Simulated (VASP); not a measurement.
All values below come from PBE GGA with D3 dispersion (Becke-Johnson damping), VASP's PBE PAW potentials (set 64) (plane waves; VASP).

VASP input:

**INCAR**
```
LMAXMIX = 4
NELM = 100   # most electronic steps
EDIFF = 1E-7
IVDW = 12   # D3, Becke-Johnson
LREAL = .FALSE.
LEFG = .TRUE.
LWAVE = .FALSE.
NEDOS = 601
ISMEAR = -5
LASPH = .TRUE.
SYSTEM = TiS2
ISIF = 2   # forces and stress, cell fixed
GGA = PE   # PBE
ENCUT = 520   # plane-wave cut-off (eV)
LCHARG = .TRUE.
ALGO = Normal   # blocked Davidson
LORBIT = 11   # lm-projected
PREC = Accurate
```

File POSCAR:
```
TiS2
1
    1.6768405832    -2.9043734407     0.0000000000
    1.6768405832     2.9043734407    -0.0000000000
    0.0000000000     0.0000000000     5.5255818213
Ti S
1 2
Direct
  0.0000000000   0.0000000000   0.0000000000
  0.3333330000   0.6666670000   0.2591509138
  0.6666670000   0.3333330000   0.7408490862
```

KPOINTS:
```
Automatic mesh
0
Gamma
12 12 6
0 0 0
```

POTCAR, in this order: Ti_sv S (PBE.64 set). Program: vasp_std.

### Question
What will the output report for the number of irreducible k-points (NKPTS), largest plane-wave count, number of space-group operations, FFT grid (NGX, NGY, NGZ)?

### Answer

The number of irreducible k-points (NKPTS) comes out as 100 and the largest plane-wave count is 1472. The number of space-group operations is 12 and the FFT grid (NGX, NGY, NGZ) is 28 × 28 × 42.

The compound is TiS2 in the 1T layered structure. It was relaxed first, which changed the volume by -6 %.
